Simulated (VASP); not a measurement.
Here is the system:

```
Al31O48
1.0
    9.17585    -4.80660     0.00041
    9.17585     4.80660     0.00041
    6.65764     0.00000     7.93570
Al O
31 48
Direct
  0.17600   0.17600   0.17600
  0.07400   0.07400   0.07400
  0.32359   0.32085   0.32699
  0.42600   0.42600   0.92600
  0.17600   0.17600   0.67600
  0.07400   0.07400   0.57400
  0.32400   0.32400   0.82400
  0.42600   0.92600   0.42600
  0.17600   0.67600   0.17600
  0.07400   0.57400   0.07400
  0.32400   0.82400   0.32400
  0.42600   0.92600   0.92600
  0.17600   0.67600   0.67600
  0.07854   0.57110   0.56790
  0.32400   0.82400   0.82400
  0.92600   0.42600   0.42600
  0.67600   0.17600   0.17600
  0.57400   0.07400   0.07400
  0.82400   0.32400   0.32400
  0.92600   0.42600   0.92600
  0.67600   0.17600   0.67600
  0.56946   0.07735   0.57445
  0.82400   0.32400   0.82400
  0.92600   0.92600   0.42600
  0.67600   0.67600   0.17600
  0.57637   0.57210   0.07260
  0.82400   0.82400   0.32400
  0.92600   0.92600   0.92600
  0.67600   0.67600   0.67600
  0.57400   0.57400   0.57400
  0.82400   0.82400   0.82400
  0.22200   0.02800   0.37500
  0.02800   0.37500   0.22200
  0.27800   0.47200   0.12500
  0.12500   0.27800   0.47200
  0.47200   0.12500   0.27800
  0.37500   0.22200   0.02800
  0.22200   0.02800   0.87500
  0.02800   0.37500   0.72200
  0.28056   0.46409   0.62632
  0.12500   0.27800   0.97200
  0.47200   0.12500   0.77800
  0.37400   0.22518   0.53053
  0.21735   0.52929   0.37542
  0.02800   0.87500   0.22200
  0.27800   0.97200   0.12500
  0.12500   0.77800   0.47200
  0.48030   0.62477   0.27331
  0.37500   0.72200   0.02800
  0.22200   0.52800   0.87500
  0.02800   0.87500   0.72200
  0.27800   0.97200   0.62500
  0.12500   0.77800   0.97200
  0.47200   0.62500   0.77800
  0.37500   0.72200   0.52800
  0.72200   0.02800   0.37500
  0.53468   0.37202   0.21870
  0.77800   0.47200   0.12500
  0.62863   0.27392   0.47173
  0.97200   0.12500   0.27800
  0.87500   0.22200   0.02800
  0.72200   0.02800   0.87500
  0.52800   0.37500   0.72200
  0.77800   0.47200   0.62500
  0.62500   0.27800   0.97200
  0.97200   0.12500   0.77800
  0.87500   0.22200   0.52800
  0.72200   0.52800   0.37500
  0.52800   0.87500   0.22200
  0.77800   0.97200   0.12500
  0.62500   0.77800   0.47200
  0.97200   0.62500   0.27800
  0.87500   0.72200   0.02800
  0.72200   0.52800   0.87500
  0.52800   0.87500   0.72200
  0.77800   0.97200   0.62500
  0.62500   0.77800   0.97200
  0.97200   0.62500   0.77800
  0.87500   0.72200   0.52800
```

All values below come from PBE GGA, VASP's PBE PAW potentials (set 64) (plane waves; VASP 6.6.1). Settings: PREC = Normal, LREAL = Auto, ISYM = 0, EDIFF = 1E-5, 400 eV cut-off, 1×1×1 Γ-centred mesh, Gaussian smearing of 0.050 eV, potentials Al O. Starting moments (MAGMOM): 79*0.0127. The cell's moment is fixed (NUPDOWN = 1), which holds the three holes of the neutral Al vacancy in a low-spin state; the high-spin state (3 μB) may lie lower.

The supercell is sampled at Γ alone, which is coarse: total energies, pressure and levels can be off, energies of defects by several tenths of an eV.

**Question.** The ions are relaxed. Which structure does the run end with?

**Answer.** 
```
Al31O48
1.0
    9.17585    -4.80660     0.00041
    9.17585     4.80660     0.00041
    6.65764     0.00000     7.93570
Al O
31 48
Direct
  0.17634   0.17583   0.17623
  0.07413   0.07353   0.07392
  0.32876   0.32869   0.32859
  0.42410   0.42788   0.92772
  0.17203   0.17598   0.67797
  0.07560   0.07466   0.57222
  0.32490   0.32172   0.82612
  0.42807   0.92763   0.42395
  0.17651   0.67790   0.17178
  0.07495   0.57212   0.07545
  0.32231   0.82560   0.32467
  0.42669   0.92530   0.92492
  0.17728   0.67715   0.67694
  0.08531   0.57017   0.56539
  0.32579   0.82349   0.82298
  0.92796   0.42380   0.42780
  0.67854   0.17144   0.17626
  0.57243   0.07534   0.07483
  0.82617   0.32452   0.32186
  0.92547   0.42619   0.92525
  0.67717   0.17696   0.67724
  0.56588   0.08483   0.57042
  0.82325   0.32557   0.82344
  0.92560   0.92476   0.42652
  0.67781   0.67686   0.17697
  0.57099   0.56588   0.08434
  0.82388   0.82265   0.32563
  0.92707   0.92673   0.92678
  0.67705   0.67678   0.67678
  0.57424   0.57378   0.57394
  0.82573   0.82532   0.82521
  0.22244   0.02757   0.37436
  0.02808   0.37415   0.22209
  0.27700   0.47216   0.12507
  0.12531   0.27671   0.47219
  0.47253   0.12496   0.27691
  0.37458   0.22199   0.02792
  0.22102   0.02739   0.87555
  0.02824   0.37571   0.72112
  0.25978   0.47584   0.64349
  0.12428   0.27806   0.97270
  0.47078   0.12531   0.77843
  0.37120   0.20806   0.53113
  0.20867   0.53125   0.37066
  0.02773   0.87546   0.22078
  0.27872   0.97230   0.12397
  0.12572   0.77814   0.47059
  0.47685   0.64310   0.25936
  0.37624   0.72116   0.02772
  0.22164   0.53015   0.87678
  0.02844   0.87556   0.72173
  0.27785   0.96751   0.62572
  0.12536   0.77926   0.97114
  0.47255   0.62488   0.77797
  0.37624   0.72053   0.52675
  0.72151   0.02774   0.37596
  0.53178   0.37103   0.20736
  0.77885   0.47045   0.12514
  0.64332   0.25973   0.47611
  0.97286   0.12369   0.27842
  0.87601   0.22059   0.02744
  0.72193   0.02818   0.87572
  0.52695   0.37579   0.72093
  0.77810   0.47214   0.62499
  0.62594   0.27766   0.96767
  0.97128   0.12513   0.77923
  0.87693   0.22130   0.53022
  0.72117   0.52666   0.37586
  0.53059   0.87659   0.22148
  0.77954   0.97096   0.12523
  0.62518   0.77784   0.47235
  0.96789   0.62552   0.27770
  0.87599   0.72169   0.02814
  0.72162   0.52803   0.87608
  0.52841   0.87627   0.72111
  0.77894   0.96994   0.62603
  0.62639   0.77870   0.96976
  0.97035   0.62582   0.77867
  0.87663   0.72093   0.52807
``` The cell ends with 1.00 μB, which sits on oxygens and not on Al: on the first 30 sites (all Al) 0.00 0.00 0.00 0.00 0.00 0.00 0.00 0.00 0.00 0.00 0.00 0.00 0.00 0.00 0.00 0.00 0.00 0.00 0.00 0.00 0.00 0.00 0.00 0.00 0.00 0.00 0.00 0.00 0.00 0.00 μB.

**Question.** How much energy does the relaxation gain?

**Answer.** The energy (σ→0) changes by -15.5 meV/atom, in 17 ionic steps. In at least one of them the electronic loop stopped at its limit of 100 iterations before converging, so the gain is approximate.

The cell is a supercell with a defect, built from Al2O3 (corundum): vac_Al.
